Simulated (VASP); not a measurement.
# BH₂SeCl: constrained RPA: how the levels kept from screening move one pair's Coulomb integrals

BH₂SeCl, molecule in box, 5 atoms in the cell. PBE, constrained RPA for the effective Coulomb interaction; PAW potentials Cl_GW, B_GW, Se_GW, H_GW (PBE set).

Room added around the molecule (Å): 8; Target states: HOMO and LUMO; Empty bands asked for: 327; Cutoff of the response function (eV): 80.

## Input

INCAR.step1:
```
ENCUT = 420 ; PREC = Accurate
ISMEAR = -1 ; SIGMA = 0.02
LASPH = T ; EDIFF = 1E-7
GGA = PE ; ALGO = Normal
NELM = 150 ; LWAVE = T
LCHARG = F
```

INCAR.step2, as INCAR.step1 but for:
```
- NELM = 150
+ NELM = 40
+ NELMIN = 12
+ NBANDS = 336
+ LOPTICS = T
```

INCAR.step3:
```
ENCUT = 420 ; PREC = Accurate
ISMEAR = -1 ; SIGMA = 0.02
LASPH = T ; GGA = PE
ALGO = CRPA ; NBANDS = 336
ENCUTGW = 80 ; PRECFOCK = Fast
LOCALIZED_BASIS = BLOCH ; LWAVE = F
LCHARG = F ; NTARGET_STATES = 9 10
```

INCAR.step4, as INCAR.step3 but for:
```
+ NCRPA_BANDS = 9 10
```

INCAR.step5 to INCAR.step6 change the same tag again: NCRPA_BANDS = 8 9 10 11, 7 8 9 10 11 12.

KPOINTS:
```
k-points
0
Gamma
  1 1 1
```

POSCAR:
```
BH2SeCl
1.0
   12.0100000000      0.0000000000      0.0000000000
    0.0000000000     10.6900000000      0.0000000000
    0.0000000000      0.0000000000      8.4700000000
Cl B Se H
1 1 1 2
Direct
    0.3329350500      0.4772591200      0.4724026000
    0.4766985900      0.4721609000      0.4995454500
    0.5586219900      0.6259682000      0.5026741400
    0.5216777700      0.3740318000      0.5156493500
    0.6670649500      0.5656314300      0.5275974000
```

Commands (each step's output is kept before the next begins):
```
cat potpaw_PBE.64/Cl_GW/POTCAR potpaw_PBE.64/B_GW/POTCAR potpaw_PBE.64/Se_GW/POTCAR potpaw_PBE.64/H_GW/POTCAR > POTCAR
cp INCAR.step1 INCAR
mpirun -np 4 vasp_std > vasp.out
cp INCAR.step2 INCAR
mpirun -np 4 vasp_std > vasp.out
cp INCAR.step3 INCAR
mpirun -np 4 vasp_std > vasp.out
rm WFULL*.tmp
cp INCAR.step4 INCAR
mpirun -np 4 vasp_std > vasp.out
rm WFULL*.tmp
cp INCAR.step5 INCAR
mpirun -np 4 vasp_std > vasp.out
rm WFULL*.tmp
cp INCAR.step6 INCAR
mpirun -np 4 vasp_std > vasp.out
```

## Result

- Smallest screened Coulomb mean in the table (eV): 6.72
- Largest (eV): 6.80

The same integrals with different levels kept from screening:

| Transitions left out of the screening | Number of target states | Screened Coulomb mean (eV) | Screened exchange between states (eV) | Bare exchange between states (eV) |
|---|---|---|---|---|
| nothing | 2 | 6.72 | 0.44 | 1.23 |
| HOMO and LUMO (bands 9 to 10) | 2 | 6.76 | 0.69 | 1.23 |
| HOMO-1 to LUMO+1 (bands 8 to 11) | 2 | 6.77 | 0.69 | 1.23 |
| HOMO-2 to LUMO+2 (bands 7 to 12) | 2 | 6.80 | 0.71 | 1.23 |

Target levels:

| Band | Energy (eV) | Occupation |
|---|---|---|
| 9 | -6.24 | 1.00 |
| 10 | -1.91 | 0.00 |

VASP 6.6.1 took 196 s on 4 cores (Intel Xeon Platinum 8488C (Sapphire Rapids)), a shared host.
